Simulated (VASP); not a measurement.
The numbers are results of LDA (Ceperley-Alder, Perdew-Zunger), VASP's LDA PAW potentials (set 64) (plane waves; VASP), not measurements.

VASP input:

**POSCAR**
```
AlPd
4.7577690
  1.0000000000   0.0000000000   0.0000000000
  0.0000000000   1.0000000000   0.0000000000
  0.0000000000   0.0000000000   1.0000000000
Al Pd
4 4
Cart
  0.8444500000   0.8444500000   0.8444500000
  0.6555500000   0.1555500000   0.3444500000
  0.3444500000   0.6555500000   0.1555500000
  0.1555500000   0.3444500000   0.6555500000
  0.1482300000   0.1482300000   0.1482300000
  0.3517700000   0.8517700000   0.6482300000
  0.6482300000   0.3517700000   0.8517700000
  0.8517700000   0.6482300000   0.3517700000
```

### INCAR
```
! general
SYSTEM  = AlPd
PREC    = Accurate
ENCUT   = 300   ! plane-wave cut-off (eV)
LREAL   = F   ! projection in real space or not
LASPH   = T   ! aspherical one-centre terms

! electronic loop
EDIFF   = 1E-6   ! SCF stop (eV)
NELM    = 100   ! most electronic steps
ALGO    = Normal
LMAXMIX = 4

! smearing
ISMEAR  = 0   ! Gaussian
SIGMA   = 0.2

! ions
ISIF    = 2   ! forces and stress, cell fixed

! output
LWAVE   = F
LCHARG  = F
```

File KPOINTS:
```
K-points
0
gamma
  5 5 5
```

POTCAR, in this order: Al Pd (LDA.64 set). Program: vasp_std.

Output

**OSZICAR**
```
       N       E                     dE             d eps       ncg     rms          rms(c)
DAV:   1     0.179982633176E+03    0.17998E+03   -0.17621E+04   682   0.994E+02
DAV:   2    -0.454475614883E+02   -0.22543E+03   -0.21781E+03   759   0.243E+02
DAV:   3    -0.527605455148E+02   -0.73130E+01   -0.72508E+01   823   0.439E+01
DAV:   4    -0.528328019428E+02   -0.72256E-01   -0.72231E-01   745   0.468E+00
DAV:   5    -0.528339687546E+02   -0.11668E-02   -0.11666E-02   837   0.562E-01    0.183E+01
DAV:   6    -0.508661784129E+02    0.19678E+01   -0.14855E+01   738   0.277E+01    0.606E+00
DAV:   7    -0.505206542172E+02    0.34552E+00   -0.15127E+00   752   0.959E+00    0.412E+00
DAV:   8    -0.504130907597E+02    0.10756E+00   -0.10831E-01   808   0.190E+00    0.719E-01
DAV:   9    -0.504094250317E+02    0.36657E-02   -0.10755E-02   801   0.709E-01    0.322E-01
DAV:  10    -0.504092161230E+02    0.20891E-03   -0.10221E-03   794   0.208E-01    0.572E-02
DAV:  11    -0.504091804150E+02    0.35708E-04   -0.19248E-04   808   0.962E-02    0.264E-02
DAV:  12    -0.504091765080E+02    0.39070E-05   -0.13650E-05   794   0.251E-02    0.499E-03
DAV:  13    -0.504091760324E+02    0.47566E-06   -0.14171E-06   516   0.754E-03
   1 F= -.50409176E+02 E0= -.50390009E+02  d E =-.383332E-01
```

**OUTCAR**
```
------------------------ aborting loop because EDIFF is reached ----------------------------------------
  FORCE on cell =-STRESS in cart. coord.  units (eV):
  Direction    XX          YY          ZZ          XY          YZ          ZX
  --------------------------------------------------------------------------------------
  Total        4.4600302      4.4600302      4.4600302      0.0000000      0.0000000     -0.0000000
  in kB       66.3496025     66.3496025     66.3496025      0.0000000      0.0000000     -0.0000000
  external PRESSURE =      66.3496025 kB  Pullay stress =       0.0000000 kB
  volume of cell :      107.70
      direct lattice vectors                 reciprocal lattice vectors
     4.757769000  0.000000000  0.000000000     0.210182546  0.000000000  0.000000000
     0.000000000  4.757769000  0.000000000     0.000000000  0.210182546  0.000000000
     0.000000000  0.000000000  4.757769000     0.000000000  0.000000000  0.210182546
 POSITION                                       TOTAL-FORCE (eV/Angst)
 -----------------------------------------------------------------------------------
      4.01770      4.01770      4.01770         0.007033      0.007033      0.007033
      3.11896      0.74007      1.63881        -0.007033     -0.007033      0.007033
      1.63881      3.11896      0.74007         0.007033     -0.007033     -0.007033
      0.74007      1.63881      3.11896        -0.007033      0.007033     -0.007033
      0.70524      0.70524      0.70524        -0.001185     -0.001185     -0.001185
      1.67364      4.05252      3.08413         0.001185      0.001185     -0.001185
      3.08413      1.67364      4.05252        -0.001185      0.001185      0.001185
      4.05252      3.08413      1.67364         0.001185     -0.001185      0.001185
 -----------------------------------------------------------------------------------
    total drift:                               -0.000000     -0.000000     -0.000000
  FREE ENERGIE OF THE ION-ELECTRON SYSTEM (eV)
  ---------------------------------------------------
  free  energy   TOTEN  =       -50.4091760324 eV

  energy  without entropy=      -50.3708428312  energy(sigma->0) =      -50.39000943
```
(Selected blocks of OUTCAR.)

File OUTCAR:
```
 val. band max:       10.7288357746   @ k =   0.4000   0.4000   0.4000

 cond. band min:      10.8726392522   @ k =   0.4000   0.4000   0.0000


 Fermi energy:        10.8072516526

 k-point     1 :       0.0000    0.0000    0.0000
  band No.  band energies     occupation
      1       0.1843      2.00000
      2       4.1197      2.00000
      3       4.1197      2.00000
      4       4.1197      2.00000
      5       5.5463      2.00000
      6       5.5463      2.00000
      7       5.5463      2.00000
      8       5.8816      2.00000
      9       5.8816      2.00000
     10       5.8816      2.00000
     11       6.1045      2.00000
     12       6.6086      2.00000
     13       6.6086      2.00000
     14       6.7826      2.00000
     15       6.7826      2.00000
     16       6.7826      2.00000
     17       7.5376      2.00000
     18       7.5376      2.00000
     19       7.5376      2.00000
     20       8.3706      2.00000
     21       8.3706      2.00000
     22       9.1580      2.00000
     23       9.1580      2.00000
     24       9.1580      2.00000
     25      10.4323      1.99198
     26      10.4323      1.99198
     27      10.4323      1.99198
     28      15.0451      0.00000
     29      15.0451      0.00000
     30      15.0538      0.00000
     31      15.0866      0.00000

 k-point     2 :       0.2000    0.0000    0.0000
  band No.  band energies     occupation
      1       0.4695      2.00000
      2       3.5315      2.00000
      3       4.1343      2.00000
      4       4.4071      2.00000
      5       5.1874      2.00000
      6       5.5028      2.00000
      7       5.7374      2.00000
      8       5.8223      2.00000
      9       5.8348      2.00000
     10       6.2301      2.00000
     11       6.2771      2.00000
     12       6.3666      2.00000
     13       6.3840      2.00000
     14       6.5417      2.00000
     15       6.8077      2.00000
     16       7.1683      2.00000
     17       7.4066      2.00000
...
```

At this cut-off the stress carries a Pulay error, which pulls relaxed volumes low.

The structure comes from a computed database's AlPd entry (P2_13); how it stands against other phases isn't given here. The cell was scaled from that entry's and not relaxed at this level; the positive pressure shows that it is compressed. The crystal is a metal: the printed band edges are only the mesh levels on either side of the Fermi energy, not a gap. The run is one of a series of settings (GGA removed, POTCAR Al Pd (LDA.64 set) against the base run), some of them coarse on purpose.
